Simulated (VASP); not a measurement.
# How precision settings and k-mesh change a VASP run on MnS (Browneite)

How sensitive are energy and pressure of MnS (Browneite) to the precision settings and k-mesh? The series runs use LDA. The precision settings tried: PREC = Low; PREC = Medium; PREC = Normal; PREC = Single; PREC = Accurate; LREAL = Auto; ADDGRID = .TRUE.; LASPH = .TRUE.. The k-mesh tried: 2 2 2; 3 3 3; 4 4 4; 5 5 5; 6 6 6; 8 8 8; 10 10 10; 13 13 13. The start is a cell from a database of measured crystal structures.

Main program and level: VASP 6.6.1; LDA, spin-polarised from a ferromagnetic start (one magnetic atom a cell); plane waves and PAW (Mn_pv, S).

## (1) The starting structure

Symmetry: F-43m, No. 216, cubic system. Conventional cell: a = 5.600 Å, b = 5.600 Å, c = 5.600 Å, α = 90.00°, β = 90.00°, γ = 90.00°. Nearest to Mn lie 4 S at 2.42 Å. Nearest to S lie 4 Mn at 2.42 Å. Farther neighbours and most contacts between anions are not listed.

## (2) Precision settings: PREC = Low

PREC sets the FFT grids, and LREAL, ADDGRID and LASPH trade speed for accuracy. LDA, the lowest rung, knows the local density alone.

File INCAR:

```
SYSTEM = MnS
PREC = Low
ENCUT = 400
EDIFF = 1E-06
NELM = 100
ISMEAR = -1
SIGMA = 0.05
LREAL = .FALSE.
ALGO = Normal
GGA = CA
NBANDS = 19
ISPIN = 2
MAGMOM = 4 0
LMAXMIX = 4
LORBIT = 11
LWAVE = .FALSE.
LCHARG = .FALSE.
KPAR = 2
ISIF = 2
```

File POSCAR:

```
MnS
1.0
    0.0000000000      2.8000000000      2.8000000000
    2.8000000000      0.0000000000      2.8000000000
    2.8000000000      2.8000000000      0.0000000000
Mn S
1 1
Direct
    0.0000000000      0.0000000000      0.0000000000
    0.2500000000      0.2500000000      0.2500000000
```

File KPOINTS:

```
Automatic mesh
0
Gamma
6 6 6
0 0 0
```

PAW data sets: Mn_pv and S (PBE family, release 64).

Command:

```bash
$ mpirun -np 2 vasp_std
```

What it wrote:

```text
[banner, memory and clock lines left out]
running    2 mpi-ranks, on    1 nodes
 distrk:  each k-point on    1 cores,    2 groups
 distr:  one band on    1 cores,    1 groups

 POSCAR found type information on POSCAR MnS
 POSCAR found :  2 types and       2 ions
|                                                                             |
|               ----> ADVICE to this user running VASP <----                  |
|                                                                             |
|     You enforced a specific xc type in the INCAR file but a different       |
|     [... a line on the potential file left out ...]
|     I HOPE YOU KNOW WHAT YOU ARE DOING!                                     |
|                                                                             |

 LDA part: xc-table for (Slater(with rela. corr.)+CA(PZ))
 , standard interpolation
 POSCAR, INCAR and KPOINTS ok, starting setup
 FFT: planning ... GRIDC
 FFT: planning ... GRID_SOFT
 FFT: planning ... GRID
 WAVECAR not read
 entering main loop
       N       E                     dE             d eps       ncg     rms          rms(c)
DAV:   1     0.120098675486E+03    0.12010E+03   -0.91243E+03  1296   0.808E+02
DAV:   2    -0.933224882075E+01   -0.12943E+03   -0.12214E+03  1276   0.243E+02
DAV:   3    -0.161590305475E+02   -0.68268E+01   -0.67352E+01  1444   0.614E+01
DAV:   4    -0.162494893722E+02   -0.90459E-01   -0.90409E-01  1379   0.733E+00
DAV:   5    -0.162510233759E+02   -0.15340E-02   -0.15340E-02  1370   0.996E-01    0.104E+01
DAV:   6    -0.151462827959E+02    0.11047E+01   -0.81771E+00  1315   0.333E+01    0.108E+01
DAV:   7    -0.148818718709E+02    0.26441E+00   -0.12951E+00  1324   0.168E+01    0.559E+00
DAV:   8    -0.148836764561E+02   -0.18046E-02   -0.41400E-02  1354   0.168E+00    0.311E+00
DAV:   9    -0.148659718147E+02    0.17705E-01   -0.24515E-02  1408   0.158E+00    0.102E+00
DAV:  10    -0.148731161929E+02   -0.71444E-02   -0.11142E-02  1315   0.110E+00    0.212E-01
DAV:  11    -0.148729506161E+02    0.16558E-03   -0.13319E-03  1354   0.216E-01    0.115E-01
DAV:  12    -0.148729562748E+02   -0.56587E-05   -0.12778E-04  1330   0.763E-02    0.715E-02
DAV:  13    -0.148729543305E+02    0.19443E-05   -0.84920E-06  1338   0.331E-02    0.556E-02
DAV:  14    -0.148729646864E+02   -0.10356E-04   -0.79681E-06  1323   0.358E-02    0.798E-03
DAV:  15    -0.148729649951E+02   -0.30870E-06   -0.10180E-06   949   0.731E-03
   1 F= -.14872965E+02 E0= -.14867125E+02  d E =-.116794E-01  mag=     4.6873
```

It took 4.8 s on 2 MPI ranks of Intel Xeon Platinum 8259CL at 2.50GHz (Skylake/Cascade Lake), shared host; peak memory 0.22 GiB; 8.6 s of CPU time.

The logs omit lines about the potential files and the build; timing stands in the text.

Parts of OUTCAR (step 2):

```text
ion  position               nearest neighbor table
   1  0.000  0.000  0.000-   2 2.42   2 2.42   2 2.42   2 2.42
   2  0.250  0.250  0.250-   1 2.42   1 2.42   1 2.42   1 2.42

  LATTYP: Found a face centered cubic cell.
 ALAT       =     5.6000000000

 Subroutine GETGRP returns: Found 24 space group operations
 (whereof 24 operations were pure point group operations)

The static configuration has the point symmetry T_d .

 Found     16 irreducible k-points:

   k-points           NKPTS =     16   k-points in BZ     NKDIM =     16   number of bands    NBANDS=     19

   dimension x,y,z NGX =    20 NGY =   20 NGZ =   20
   dimension x,y,z NGXF=    24 NGYF=   24 NGZF=   24

   ENCUT  =  400.0 eV  29.40 Ry    5.42 a.u.   6.46  6.46  6.46*2*pi/ulx,y,z

   NELECT =      19.0000    total number of electrons

 k-points in reciprocal lattice and weights: Automatic mesh
   0.00000000  0.00000000  0.00000000       0.005
   0.16666667  0.00000000  0.00000000       0.037
   0.33333333  0.00000000  0.00000000       0.037
   0.50000000  0.00000000  0.00000000       0.019
   0.16666667  0.16666667  0.00000000       0.028
   0.33333333  0.16666667  0.00000000       0.111
   0.50000000  0.16666667  0.00000000       0.111
  -0.33333333  0.16666667  0.00000000       0.111
  -0.16666667  0.16666667  0.00000000       0.056
[...]
-0.33333333  0.33333333  0.16666667       0.111
  -0.33333333  0.50000000  0.16666667       0.056

 average (electrostatic) potential at core
       1 -70.3870       2 -87.5404

 E-fermi :   3.9675

 spin component 1
 k-point     1 :       0.0000    0.0000    0.0000
  band No.  band energies     occupation
    ...
      5      -0.5796      1.00000
      6      -0.5796      1.00000
      7      -0.5796      1.00000
      8       1.2242      1.00000
      9       1.2242      1.00000
     10       4.5486      0.00001
     11       4.5486      0.00001
     12       4.5487      0.00001
     13       5.1049      0.00000
     14      10.0474      0.00000
    ...

 k-point     2 :       0.1667    0.0000    0.0000
  band No.  band energies     occupation
    ...
      6      -0.5175      1.00000
      7      -0.5175      1.00000
      8       1.2137      1.00000
      9       1.2137      1.00000
     10       3.3763      0.99999
     11       4.2962      0.00139
     12       4.2962      0.00139
     13       6.2138      0.00000
     14       9.8186      0.00000
     15      10.4106      0.00000
    ...

 k-point     3 :       0.3333    0.0000    0.0000
  band No.  band energies     occupation
    ...
      8       1.2594      1.00000
      9       1.2594      1.00000
     10       2.0831      1.00000
     11       3.7980      0.96738
     12       3.7980      0.96736
     13       7.0007      0.00000
     14      10.3071      0.00000
     15      10.6121      0.00000
     16      10.6121      0.00000
     17      14.5910      0.00000
    ...

 k-point     4 :       0.5000    0.0000    0.0000
  band No.  band energies     occupation
    ...
      8       1.3324      1.00000
      9       1.3324      1.00000
     10       1.5360      1.00000
     11       3.5307      0.99984
     12       3.5307      0.99984
     13       7.0925      0.00000
     14      10.4954      0.00000
     15      10.4954      0.00000
     16      10.9867      0.00000
     17      15.0232      0.00000
    ...

 k-point     5 :       0.1667    0.1667    0.0000
  band No.  band energies     occupation
    ...
      8       1.1249      1.00000
      9       1.2792      1.00000
     10       3.5841      0.99953
     11       3.9029      0.78428
     12       3.9030      0.78420
     13       6.6180      0.00000
     14       9.1825      0.00000
     15      10.9124      0.00000
     16      10.9124      0.00000
     17      12.5047      0.00000
    ...

 k-point     6 :       0.3333    0.1667    0.0000
  band No.  band energies     occupation
    ...
      8       1.1123      1.00000
      9       1.3311      1.00000
     10       2.4556      1.00000
     11       3.3783      0.99999
     12       3.4944      0.99992
     13       7.5329      0.00000
     14       9.2512      0.00000
     15      10.6148      0.00000
     16      11.4438      0.00000
     17      13.1797      0.00000
    ...

  Total       -1.8855086     -1.8855086     -1.8855086     -0.0000000     -0.0000000     -0.0000000
  in kB      -68.8073770    -68.8073770    -68.8073770     -0.0000000     -0.0000000     -0.0000000
  external PRESSURE =     -68.8073770 kB  Pullay stress =       0.0000000 kB

  energy-cutoff  :      400.00
  volume of cell :       43.90
      direct lattice vectors                 reciprocal lattice vectors
     0.000000000  2.800000000  2.800000000    -0.178571429  0.178571429  0.178571429
     2.800000000  0.000000000  2.800000000     0.178571429 -0.178571429  0.178571429
     2.800000000  2.800000000  0.000000000     0.178571429  0.178571429 -0.178571429

 POSITION                                       TOTAL-FORCE (eV/Angst)
 -----------------------------------------------------------------------------------
      0.00000      0.00000      0.00000         0.000000      0.000000      0.000000
      1.40000      1.40000      1.40000        -0.000000     -0.000000     -0.000000
 -----------------------------------------------------------------------------------
    total drift:                               -0.000112     -0.000112     -0.000122

  FREE ENERGIE OF THE ION-ELECTRON SYSTEM (eV)
  ---------------------------------------------------
  free  energy   TOTEN  =       -14.8729649951 eV

  energy  without entropy=      -14.8612856068  energy(sigma->0) =      -14.86712530

 total charge
# of ion       s       p       d       tot
------------------------------------------
    1        0.267   6.215   4.939  11.420
    2        1.309   2.382   0.000   3.691
--------------------------------------------------
tot          1.576   8.596   4.939  15.111

 magnetization (x)
# of ion       s       p       d       tot
------------------------------------------
    1        0.043   0.057   4.041   4.141
    2        0.010   0.067   0.000   0.077
--------------------------------------------------
tot          0.053   0.124   4.041   4.217

[... 6 further parts left out ...]
```

The cell holds one magnetic atom, so no antiferromagnetic order fits into it. The k-mesh is coarse for a metal. The PAW data sets were made with PBE, though LDA sets exist; this is a small mismatch.

Numbers from this step:

```
SCF cycles                                        : 15
electrons                                         : 19
bands                                             : 19
irreducible k-points                              : 16
symmetry operations                               : 24
free energy (TOTEN)                               : -14.87 eV
energy at zero smearing                           : -14.87 eV
Fermi energy                                      : 3.967 eV
pressure                                          : -6.881 GPa
moment of the cell, from the last line of the log : 4.687 μB
metallic                                          : yes
```

Spin moment in the PAW sphere by atom:

```tsv
atom	spin moment in the PAW sphere (μB)
Mn1	4.14
S2	0.08
```

The series starts at -7.4336 eV an atom and -6.88 GPa, after 15 cycles in 4.8 s.

## (3) Precision settings: PREC = Medium

Edit INCAR of step 2 so:

```diff
@@ -1,3 +1,3 @@
 SYSTEM = MnS
-PREC = Low
+PREC = Medium
 ENCUT = 400
```

POSCAR is that of step 2.

KPOINTS is that of step 2.

Command:

```bash
$ mpirun -np 2 vasp_std
```

What it wrote:

```text
[banner, memory and clock lines left out]
running    2 mpi-ranks, on    1 nodes
[...]
[... a notice as in an earlier step ...]

 LDA part: xc-table for (Slater(with rela. corr.)+CA(PZ))
 , standard interpolation
 POSCAR, INCAR and KPOINTS ok, starting setup
[...]
entering main loop
       N       E                     dE             d eps       ncg     rms          rms(c)
DAV:   1     0.120099524125E+03    0.12010E+03   -0.91243E+03  1296   0.808E+02
DAV:   2    -0.933142044164E+01   -0.12943E+03   -0.12214E+03  1276   0.243E+02
DAV:   3    -0.161582248787E+02   -0.68268E+01   -0.67352E+01  1444   0.614E+01
DAV:   4    -0.162486841018E+02   -0.90459E-01   -0.90409E-01  1379   0.733E+00
[...]
DAV:  13    -0.148718231552E+02    0.19673E-05   -0.85016E-06  1332   0.332E-02    0.557E-02
DAV:  14    -0.148718335411E+02   -0.10386E-04   -0.79962E-06  1323   0.358E-02    0.799E-03
DAV:  15    -0.148718338497E+02   -0.30857E-06   -0.10167E-06   949   0.733E-03
   1 F= -.14871834E+02 E0= -.14865993E+02  d E =-.116808E-01  mag=     4.6872
```

Run time: 4.8 s. Hardware: 2 MPI ranks; peak memory 0.23 GiB.

OUTCAR, selected parts (step 3):

```text
  Total       -1.8632703     -1.8632703     -1.8632703     -0.0000000     -0.0000000      0.0000000
  in kB      -67.9958407    -67.9958407    -67.9958407     -0.0000000     -0.0000000      0.0000000
  external PRESSURE =     -67.9958407 kB  Pullay stress =       0.0000000 kB

 POSITION                                       TOTAL-FORCE (eV/Angst)
 -----------------------------------------------------------------------------------
      0.00000      0.00000      0.00000        -0.000000      0.000000      0.000000
      1.40000      1.40000      1.40000         0.000000     -0.000000     -0.000000
 -----------------------------------------------------------------------------------
    total drift:                               -0.000005     -0.000005     -0.000008

  FREE ENERGIE OF THE ION-ELECTRON SYSTEM (eV)
  ---------------------------------------------------
  free  energy   TOTEN  =       -14.8718338497 eV

  energy  without entropy=      -14.8601530071  energy(sigma->0) =      -14.86599343

 magnetization (x)
# of ion       s       p       d       tot
------------------------------------------
    1        0.043   0.057   4.041   4.140
    2        0.010   0.067   0.000   0.077
--------------------------------------------------
tot          0.053   0.124   4.041   4.217

[... 2 parts as in an earlier step ...]

[... 1 further part left out ...]
[key lines of the parts left out:]
E-fermi :   3.9675
```

Against the first of the series the energy moves by +0.57 meV an atom and the pressure by +0.08 GPa, after 15 cycles in 4.8 s.

## (4) Precision settings: PREC = Normal

Edit INCAR of step 3 so:

```diff
@@ -1,3 +1,3 @@
 SYSTEM = MnS
-PREC = Medium
+PREC = Normal
 ENCUT = 400
```

POSCAR is that of step 3.

KPOINTS is that of step 3.

Command:

```bash
$ mpirun -np 2 vasp_std
```

What it wrote:

```text
[... set-up lines as in an earlier step ...]
 entering main loop
       N       E                     dE             d eps       ncg     rms          rms(c)
DAV:   1     0.120099467393E+03    0.12010E+03   -0.91243E+03  1296   0.808E+02
DAV:   2    -0.933152168584E+01   -0.12943E+03   -0.12214E+03  1276   0.243E+02
DAV:   3    -0.161583172537E+02   -0.68268E+01   -0.67352E+01  1444   0.614E+01
DAV:   4    -0.162487764736E+02   -0.90459E-01   -0.90409E-01  1379   0.733E+00
[...]
DAV:  13    -0.148719200596E+02    0.19786E-05   -0.85095E-06  1332   0.332E-02    0.557E-02
DAV:  14    -0.148719304521E+02   -0.10393E-04   -0.80049E-06  1323   0.358E-02    0.799E-03
DAV:  15    -0.148719307604E+02   -0.30829E-06   -0.10181E-06   949   0.733E-03
   1 F= -.14871931E+02 E0= -.14866090E+02  d E =-.116806E-01  mag=     4.6872
```

The job ended after 5.2 s (2 MPI ranks; peak memory 0.24 GiB).

From OUTCAR (step 4):

```text
  Total       -1.8502775     -1.8502775     -1.8502775      0.0000000      0.0000000      0.0000000
  in kB      -67.5216982    -67.5216982    -67.5216982      0.0000000      0.0000000      0.0000000
  external PRESSURE =     -67.5216982 kB  Pullay stress =       0.0000000 kB

 POSITION                                       TOTAL-FORCE (eV/Angst)
 -----------------------------------------------------------------------------------
      0.00000      0.00000      0.00000         0.000000      0.000000      0.000000
      1.40000      1.40000      1.40000        -0.000000     -0.000000     -0.000000
 -----------------------------------------------------------------------------------
    total drift:                                0.000001      0.000001     -0.000004

  FREE ENERGIE OF THE ION-ELECTRON SYSTEM (eV)
  ---------------------------------------------------
  free  energy   TOTEN  =       -14.8719307604 eV

  energy  without entropy=      -14.8602501997  energy(sigma->0) =      -14.86609048

[... 3 parts as in an earlier step ...]

[... 1 further part left out ...]
[key lines of the parts left out:]
E-fermi :   3.9674
```

Against the first of the series the energy moves by +0.52 meV an atom and the pressure by +0.13 GPa, after 15 cycles in 5.2 s.

## (5) Precision settings: PREC = Single

Edit INCAR of step 4 so:

```diff
@@ -1,3 +1,3 @@
 SYSTEM = MnS
-PREC = Normal
+PREC = Single
 ENCUT = 400
```

POSCAR is that of step 4.

KPOINTS is that of step 4.

Command:

```bash
$ mpirun -np 2 vasp_std
```

What it wrote:

```text
[... set-up lines as in an earlier step ...]
 entering main loop
       N       E                     dE             d eps       ncg     rms          rms(c)
DAV:   1     0.120097859707E+03    0.12010E+03   -0.91242E+03  1296   0.808E+02
DAV:   2    -0.933270536409E+01   -0.12943E+03   -0.12214E+03  1276   0.243E+02
DAV:   3    -0.161594852361E+02   -0.68268E+01   -0.67352E+01  1444   0.614E+01
DAV:   4    -0.162499352344E+02   -0.90450E-01   -0.90400E-01  1379   0.733E+00
[...]
DAV:  13    -0.148732819460E+02    0.19872E-05   -0.85169E-06  1329   0.332E-02    0.557E-02
DAV:  14    -0.148732923480E+02   -0.10402E-04   -0.80038E-06  1320   0.358E-02    0.799E-03
DAV:  15    -0.148732926567E+02   -0.30876E-06   -0.10179E-06   949   0.733E-03
   1 F= -.14873293E+02 E0= -.14867453E+02  d E =-.116795E-01  mag=     4.6872
```

It took 10 s on 2 MPI ranks; peak memory 0.23 GiB; 19 s of CPU time.

Parts of OUTCAR (step 5):

```text
  Total       -1.8430642     -1.8430642     -1.8430642     -0.0000000     -0.0000000      0.0000000
  in kB      -67.2584671    -67.2584671    -67.2584671     -0.0000000     -0.0000000      0.0000000
  external PRESSURE =     -67.2584671 kB  Pullay stress =       0.0000000 kB

 POSITION                                       TOTAL-FORCE (eV/Angst)
 -----------------------------------------------------------------------------------
      0.00000      0.00000      0.00000        -0.000000     -0.000000     -0.000000
      1.40000      1.40000      1.40000         0.000000      0.000000      0.000000
 -----------------------------------------------------------------------------------
    total drift:                                0.000046      0.000046      0.000026

  FREE ENERGIE OF THE ION-ELECTRON SYSTEM (eV)
  ---------------------------------------------------
  free  energy   TOTEN  =       -14.8732926567 eV

  energy  without entropy=      -14.8616131242  energy(sigma->0) =      -14.86745289

[... 3 parts as in an earlier step ...]

[... 1 further part left out ...]
[key lines of the parts left out:]
E-fermi :   3.9674
```

Against the first of the series the energy moves by -0.16 meV an atom and the pressure by +0.15 GPa, after 15 cycles in 10 s.

[end of part 1 of 3]

[Lines on the potential files, build, host, timing and source positions are cut from VASP's logs without a mark.]

[Logs are printed without paths, hosts, clocks, repeated set-up lines and the standing remarks that a program may print on its own settings, such as how far it seeks lower states.]

[Hosts, paths, dates, database ids (printed as entryN), source tags and the programs' standing remarks are cut or masked in the printed files.]

[A measured line is paired with the nearest computed mode of its activity, which favours agreement.]

[In band tables of VASP the shares of atoms and orbitals are scaled to a sum of 1 inside the atoms' spheres.]
